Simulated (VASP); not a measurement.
Data:

```
CELL_PARAMETERS angstrom
      2.19221    -3.79702     0.00000
      2.19221     3.79702     0.00000
      0.00000     0.00000     7.13745
ATOMIC_POSITIONS crystal
  Cd 0.66667 0.33333 0.50010
  Cd 0.33333 0.66667 0.00010
  Se 0.66667 0.33333 0.87590
  Se 0.33333 0.66667 0.37590
```

The numbers are results of PBE GGA, VASP's PBE PAW potentials (set 64) (plane waves; VASP 6.6.1), not measurements. Run with 480 eV cut-off, 6×6×4 Γ-centred mesh, Gaussian smearing of 0.050 eV, potentials Cd Se.

Each relaxation starts from this cell; other phases were not tried. The cell is not at zero pressure: at this level it is already under about 0.3 GPa, so the changes below are smaller than those from a cell relaxed at zero pressure.

Q: The cell is relaxed at 1 GPa. What happens?

A: The volume per atom goes from 29.71 to 29.28 Å³ (-1.4 %), and the cell becomes a = b = 4.361 Å, c = 7.109 Å, α = β = 90.00°, γ = 120.00°, space group P6_3mc. The gap on the mesh goes from 0.55 to 0.58 eV.

Q: The cell is relaxed at 2 GPa. What happens?

A: The volume per atom goes from 29.71 to 28.72 Å³ (-3.3 %), and the cell becomes a = b = 4.3337 Å, c = 7.0633 Å, α = β = 90.00°, γ = 120.00°, space group P6_3mc. The gap on the mesh goes from 0.55 to 0.62 eV.

Failed runs are left out, and for metals the shear rows, which the mesh's noise covers.

The compound is CdSe in the wurtzite structure.
